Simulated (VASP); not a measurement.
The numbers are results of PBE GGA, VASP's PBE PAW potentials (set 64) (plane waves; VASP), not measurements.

The input files of a VASP run:

**KPOINTS**
```
Regular mesh
0
gamma
4 4 4
0 0 0
```

File POSCAR:
```
LiI
1.0
  0.0000000000   2.9817880000   2.9817880000
  2.9817880000   0.0000000000   2.9817880000
  2.9817880000   2.9817880000   0.0000000000
Li I
1 1
direct
  0.0000000000   0.0000000000   0.0000000000
  0.5000000000   0.5000000000   0.5000000000
```

INCAR:
```
# general
SYSTEM =LiI
PREC   =Accurate
ENCUT  =400
LREAL  =.FALSE.
LASPH  =.TRUE.

# electronic loop
EDIFF  =1E-6
NELM   =100
ALGO   =Normal
LMAXMIX=4

# smearing
ISMEAR =-1
SIGMA  =0.05

# functional
GGA    =PE

# ions
ISIF   =2

# output
LWAVE  =.FALSE.
LCHARG =.FALSE.
```

POTCAR, in this order: Li_sv I (PBE.64 set). Program: vasp_std.

Gaps are read on the run's mesh, which can miss a band edge. Unless said otherwise, spin-orbit coupling is left out, though it shifts the bands of the heavy elements here.

Estimate the energy per atom (σ→0), band gap (on the k-mesh).

```
Item                                      Result
------------------------  ----------------------
energy per atom (σ→0)     -282.6 kJ/mol of atoms
band gap (on the k-mesh)                 4.47 eV
```

**OSZICAR**
```
...
DAV:   7    -0.585660880230E+01   -0.10185E-01   -0.35091E-02   178   0.126E+00    0.336E-01
DAV:   8    -0.585735892249E+01   -0.75012E-03   -0.47303E-03   160   0.517E-01    0.716E-02
DAV:   9    -0.585735878043E+01    0.14206E-06   -0.89121E-05   200   0.818E-02    0.608E-02
DAV:  10    -0.585736752391E+01   -0.87435E-05   -0.27012E-05   171   0.389E-02    0.342E-02
DAV:  11    -0.585737970841E+01   -0.12185E-04   -0.23405E-05   149   0.395E-02    0.153E-02
DAV:  12    -0.585738178788E+01   -0.20795E-05   -0.46631E-07   101   0.665E-03    0.411E-03
DAV:  13    -0.585738202077E+01   -0.23289E-06   -0.32017E-07    94   0.460E-03
   1 F= -.58573820E+01 E0= -.58573820E+01  d E =-.347920E-11
```

The structure comes from a computed database's LiI entry; how it stands against other phases isn't given here. The cell was not relaxed at this level. The k-mesh is coarse (spacing up to 0.46 per Å, 2π included), so the numbers may not be converged in it. The run is one of a series of settings (KPOINTS 4×4×4 Γ-centred mesh against the base run), some of them coarse on purpose.
